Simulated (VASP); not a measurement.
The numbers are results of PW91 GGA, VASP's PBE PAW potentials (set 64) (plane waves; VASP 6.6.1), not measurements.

The input files of a VASP run:

File POSCAR:
```
InAs
1
    0.0000000000     3.0931520968     3.0931520968
    3.0931520968     0.0000000000     3.0931520968
    3.0931520968     3.0931520968     0.0000000000
In As
1 1
Direct
  0.0000000000   0.0000000000   0.0000000000
  0.2500000000   0.2500000000   0.2500000000
```

### KPOINTS
```
Automatic
0
Gamma
  11 11 11
```

**INCAR**
```
SYSTEM = InAs
PREC = Accurate; ENCUT = 520; LREAL = .FALSE.
LASPH = .TRUE.
EDIFF = 1E-7; NELM = 100; ALGO = Normal
LMAXMIX = 4
ISMEAR = -5
GGA = 91
ISIF = 2
LWAVE = .FALSE.; LCHARG = .TRUE.; LORBIT = 11
NEDOS = 601
```

POTCAR, in this order: In_d As (PBE.64 set). Program: vasp_std.

The resulting files:

### OUTCAR
```
 ion  position               nearest neighbor table
   1  0.000  0.000  0.000-   2 2.68   2 2.68   2 2.68   2 2.68
   2  0.250  0.250  0.250-   1 2.68   1 2.68   1 2.68   1 2.68
  LATTYP: Found a face centered cubic cell.
 ALAT       =     6.1863041936
 Subroutine PRICEL returns:
 Original cell was already a primitive cell.
 Subroutine GETGRP returns: Found 24 space group operations
The static configuration has the point symmetry T_d .
The dynamic configuration has the point symmetry T_d .
 Subroutine INISYM returns: Found 24 space group operations
 Subroutine IBZKPT returns following result:
 Found     56 irreducible k-points:

 Following reciprocal coordinates:
            Coordinates               Weight
  0.000000  0.000000  0.000000      1.000000
  0.090909  0.000000  0.000000      8.000000
  0.181818  0.000000  0.000000      8.000000
  0.272727  0.000000  0.000000      8.000000
  0.363636  0.000000  0.000000      8.000000
  0.454545  0.000000  0.000000      8.000000
  0.090909  0.090909  0.000000      6.000000
  0.181818  0.090909  0.000000     24.000000
  0.272727  0.090909  0.000000     24.000000
  0.363636  0.090909  0.000000     24.000000
  0.454545  0.090909  0.000000     24.000000
 -0.454545  0.090909  0.000000     24.000000
 -0.363636  0.090909  0.000000     24.000000
 -0.272727  0.090909  0.000000     24.000000
 -0.181818  0.090909  0.000000     24.000000
 -0.090909  0.090909  0.000000     12.000000
  0.181818  0.181818  0.000000      6.000000
  0.272727  0.181818  0.000000     24.000000
  0.363636  0.181818  0.000000     24.000000
  0.454545  0.181818  0.000000     24.000000
 -0.454545  0.181818  0.000000     24.000000
 -0.363636  0.181818  0.000000     24.000000
 -0.272727  0.181818  0.000000     24.000000
 -0.181818  0.181818  0.000000     12.000000
  0.272727  0.272727  0.000000      6.000000
  0.363636  0.272727  0.000000     24.000000
  0.454545  0.272727  0.000000     24.000000
 -0.454545  0.272727  0.000000     24.000000
 -0.363636  0.272727  0.000000     24.000000
 -0.272727  0.272727  0.000000     12.000000
  0.363636  0.363636  0.000000      6.000000
  0.454545  0.363636  0.000000     24.000000
 -0.454545  0.363636  0.000000     24.000000
 -0.363636  0.363636  0.000000     12.000000
  0.454545  0.454545  0.000000      6.000000
 -0.454545  0.454545  0.000000     12.000000
  0.272727  0.181818  0.090909     24.000000
  0.363636  0.181818  0.090909     48.000000
  0.454545  0.181818  0.090909     48.000000
 -0.454545  0.181818  0.090909     48.000000
   k-points           NKPTS =     56   k-points in BZ     NKDIM =     56   number of bands    NBANDS=     13
   number of dos      NEDOS =    601   number of ions     NIONS =      2
   total plane-waves  NPLWV =  46656
   dimension x,y,z NGX =    36 NGY =   36 NGZ =   36
   dimension x,y,z NGXF=    72 NGYF=   72 NGZF=   72
   ions per type =               1   1
   PREC   = accura    normal or accurate (medium, high low for compatibility)
   ISTART =      0    job   : 0-new  1-cont  2-samecut
   ICHARG =      2    charge: 1-file 2-atom 10-const
   ISPIN  =      1    spin polarized calculation?
   LNONCOLLINEAR =      F non collinear calculations
   LSORBIT =      F    spin-orbit coupling
   INIWAV =      1    electr: 0-lowe 1-rand  2-diag
   ENCUT  =  520.0 eV  38.22 Ry    6.18 a.u.   8.13  8.13  8.13*2*pi/ulx,y,z
   NELM   =    100;   NELMIN=  2; NELMDL= -5     # of ELM steps
   EDIFF  = 0.1E-06   stopping-criterion for ELM
   LREAL  =      F    real-space projection
   NLSPLINE    = F    spline interpolate recip. space projectors
   LMAXMIX     =    4 max onsite mixed and CHGCAR
...
```

File OSZICAR:
```
       N       E                     dE             d eps       ncg     rms          rms(c)
DAV:   1     0.112013588307E+03    0.11201E+03   -0.84313E+03  1461   0.147E+03
DAV:   2     0.189021097409E+00   -0.11182E+03   -0.10914E+03  1491   0.318E+02
DAV:   3    -0.783787313844E+01   -0.80269E+01   -0.79745E+01  1936   0.903E+01
DAV:   4    -0.805317101824E+01   -0.21530E+00   -0.21517E+00  1647   0.169E+01
DAV:   5    -0.806285033610E+01   -0.96793E-02   -0.96790E-02  2106   0.308E+00    0.425E+00
DAV:   6    -0.780184567767E+01    0.26100E+00   -0.49674E-01  2167   0.130E+01    0.234E+00
DAV:   7    -0.778108811881E+01    0.20758E-01   -0.12962E-01  2028   0.351E+00    0.690E-01
DAV:   8    -0.778140785952E+01   -0.31974E-03   -0.12069E-02  1746   0.157E+00    0.184E-01
DAV:   9    -0.778200210252E+01   -0.59424E-03   -0.13242E-03  1736   0.468E-01    0.116E-01
DAV:  10    -0.778207916978E+01   -0.77067E-04   -0.14209E-04  2246   0.134E-01    0.817E-02
DAV:  11    -0.778211324267E+01   -0.34073E-04   -0.80993E-05  1566   0.947E-02    0.384E-02
DAV:  12    -0.778211369356E+01   -0.45089E-06   -0.55653E-06  1776   0.307E-02    0.179E-02
DAV:  13    -0.778211381134E+01   -0.11778E-06   -0.97063E-07  1857   0.726E-03    0.120E-02
DAV:  14    -0.778211405509E+01   -0.24375E-06   -0.12062E-07  1349   0.423E-03    0.396E-03
DAV:  15    -0.778211420611E+01   -0.15102E-06   -0.53942E-08   853   0.271E-03    0.556E-04
DAV:  16    -0.778211422959E+01   -0.23484E-07   -0.11673E-08   818   0.135E-03
   1 F= -.77821142E+01 E0= -.77821142E+01  d E =0.000000E+00
```

OUTCAR:
```
------------------------ aborting loop because EDIFF is reached ----------------------------------------
  FORCE on cell =-STRESS in cart. coord.  units (eV):
  Direction    XX          YY          ZZ          XY          YZ          ZX
  --------------------------------------------------------------------------------------
  Total       -0.0064153     -0.0064153     -0.0064153      0.0000000     -0.0000000      0.0000000
  in kB       -0.1736575     -0.1736575     -0.1736575      0.0000000     -0.0000000      0.0000000
  external PRESSURE =      -0.1736575 kB  Pullay stress =       0.0000000 kB
  volume of cell :       59.19
      direct lattice vectors                 reciprocal lattice vectors
     0.000000000  3.093152097  3.093152097    -0.161647402  0.161647402  0.161647402
     3.093152097  0.000000000  3.093152097     0.161647402 -0.161647402  0.161647402
     3.093152097  3.093152097  0.000000000     0.161647402  0.161647402 -0.161647402
  FREE ENERGIE OF THE ION-ELECTRON SYSTEM (eV)
  ---------------------------------------------------
  free  energy   TOTEN  =        -7.7821142296 eV

  energy  without entropy=       -7.7821142296  energy(sigma->0) =       -7.78211423

 total charge

# of ion       s       p       d       tot
------------------------------------------
    1        0.853   0.672   9.882  11.407
    2        1.228   1.528   0.019   2.774
--------------------------------------------------
tot          2.081   2.199   9.901  14.181
```
(Selected blocks of OUTCAR.)

For a metal the tetrahedron method with Blöchl corrections gives inexact stress and forces.

The compound is InAs in the zinc blende structure. It was relaxed first, which changed the volume by +6 %.
